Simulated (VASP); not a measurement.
Input for VASP

File POSCAR:
```
AlB2
1
    1.5351000000    -2.6588710000     0.0000000000
    1.5351000000     2.6588710000     0.0000000000
    0.0000000000     0.0000000000     3.3252000000
Al B
1 2
Direct
  0.0296829146   0.0484878886   0.0000000000
  0.3333330000   0.6666670000   0.5000000000
  0.6666670000   0.3333330000   0.5000000000
```

**KPOINTS**
```
Automatic mesh
0
Gamma
9 9 7
0 0 0
```

INCAR:
```
SYSTEM = AlB2
PREC = Accurate
ENCUT = 520
EDIFF = 1E-6
NELM = 100
ALGO = Normal
LREAL = .FALSE.
LASPH = .TRUE.
ISMEAR = 1
SIGMA = 0.1
GGA = PE
LWAVE = .FALSE.
LCHARG = .FALSE.
ISIF = 2
IBRION = 2
NSW = 2
EDIFFG = -0.01
```

POTCAR, in this order: Al B (PBE.64 set). Program: vasp_std.

Output of the run:

### standard output
```
 POSCAR found type information on POSCAR AlB
 POSCAR found :  2 types and       3 ions
 Reading from existing POTCAR
 Reading from existing POTCAR
 LDA part: xc-table for (Slater+PW92), standard interpolation
 POSCAR, INCAR and KPOINTS ok, starting setup
 WAVECAR not read
 entering main loop
       N       E                     dE             d eps       ncg     rms          rms(c)
DAV:   1     0.706713399539E+01    0.70671E+01   -0.37945E+03  2712   0.862E+02
DAV:   2    -0.182896523739E+02   -0.25357E+02   -0.24535E+02  3712   0.121E+02
DAV:   3    -0.186331624525E+02   -0.34351E+00   -0.34043E+00  3512   0.173E+01
DAV:   4    -0.186341722091E+02   -0.10098E-02   -0.10098E-02  4128   0.803E-01
DAV:   5    -0.186341733663E+02   -0.11572E-05   -0.11575E-05  3632   0.167E-02    0.521E+00
DAV:   6    -0.173666560161E+02    0.12675E+01   -0.28323E+00  3000   0.966E+00    0.243E+00
DAV:   7    -0.172018565168E+02    0.16480E+00   -0.94776E-01  3664   0.558E+00    0.857E-01
DAV:   8    -0.172005938126E+02    0.12627E-02   -0.52675E-02  2960   0.180E+00    0.309E-01
DAV:   9    -0.171982236568E+02    0.23702E-02   -0.13743E-02  3168   0.683E-01    0.586E-02
DAV:  10    -0.171982244631E+02   -0.80625E-06   -0.21315E-04  3768   0.144E-01    0.421E-02
DAV:  11    -0.171982257976E+02   -0.13345E-05   -0.16358E-05  3744   0.304E-02    0.470E-03
DAV:  12    -0.171982253497E+02    0.44794E-06   -0.12481E-06  2728   0.788E-03
   1 F= -.17198225E+02 E0= -.17198154E+02  d E =-.171982E+02
 curvature:   0.00 expect dE= 0.000E+00 dE for cont linesearch  0.000E+00
 trial: gam= 0.00000 g(F)=  0.907E-02 g(S)=  0.000E+00 ort = 0.000E+00 (trialstep = 0.100E+01)
 search vector abs. value=  0.907E-02
 bond charge predicted
       N       E                     dE             d eps       ncg     rms          rms(c)
DAV:   1    -0.172064747566E+02   -0.82490E-02   -0.17896E-01  2656   0.374E+00    0.822E-02
DAV:   2    -0.172063681382E+02    0.10662E-03   -0.17944E-03  4216   0.414E-01    0.474E-02
DAV:   3    -0.172062863909E+02    0.81747E-04   -0.30278E-04  3408   0.115E-01    0.800E-03
DAV:   4    -0.172062874410E+02   -0.10501E-05   -0.97763E-06  3504   0.306E-02    0.451E-03
DAV:   5    -0.172062874284E+02    0.12540E-07   -0.23130E-07  2312   0.506E-03
   2 F= -.17206287E+02 E0= -.17206211E+02  d E =-.806208E-02
 ZBRENT: can't locate minimum, use default step
 trial-energy change:   -0.008062  1 .order   -0.008069   -0.009067   -0.007071
 step:   4.0000(harm=  4.5424)  dis= 0.03562  next Energy=   -17.218819 (dE=-0.206E-01)
```

OUTCAR:
```
------------------------ aborting loop because EDIFF is reached ----------------------------------------
  FORCE on cell =-STRESS in cart. coord.  units (eV):
  Direction    XX          YY          ZZ          XY          YZ          ZX
  --------------------------------------------------------------------------------------
  Total       -1.8087060     -1.8883576     -0.8358455      0.0402482      0.0000000      0.0000000
  in kB     -106.7571192   -111.4584797    -49.3349719      2.3756126      0.0000000      0.0000000
  external PRESSURE =     -89.1835236 kB  Pullay stress =       0.0000000 kB
  volume of cell :       27.14
      direct lattice vectors                 reciprocal lattice vectors
     1.535100000 -2.658871000  0.000000000     0.325711680 -0.188049740  0.000000000
     1.535100000  2.658871000  0.000000000     0.325711680  0.188049740  0.000000000
     0.000000000  0.000000000  3.325200000     0.000000000  0.000000000  0.300733790
 POSITION                                       TOTAL-FORCE (eV/Angst)
 -----------------------------------------------------------------------------------
      0.10432      0.04347      0.00000        -0.258547     -0.107730      0.000000
      1.54400      0.89061      1.66260         0.113267      0.038274      0.000000
      1.54188     -0.88408      1.66260         0.145280      0.069456      0.000000
 -----------------------------------------------------------------------------------
    total drift:                                0.000030      0.000013     -0.000000
  FREE ENERGIE OF THE ION-ELECTRON SYSTEM (eV)
  ---------------------------------------------------
  free  energy   TOTEN  =       -17.2062874284 eV

  energy  without entropy=      -17.2060589732  energy(sigma->0) =      -17.20621128
```
(Selected blocks of OUTCAR.)

Problem. Read the log: what went wrong, and how is it fixed?

Solution. The cause: NSW is too small for the relaxation to finish. Convergence was not reached. Against the sound run, the energy per atom (σ→0) goes up by 0.005 eV/atom; the pressure increases by 0.53 GPa; the largest force goes up by 0.278 eV/Å. To mend it, set NSW = 40.

The mended run (PBE GGA, plane waves, VASP's PBE PAW potentials (set 64)) converges, and its OSZICAR ends with
```
   6 F= -.17220884E+02 E0= -.17220798E+02  d E =-.154875E-02
```

The compound is AlB2 in the AlB2 type structure. In the starting cell atoms are displaced from their ideal sites. The electron count is odd and the run is not spin-polarised, which forces a metal.
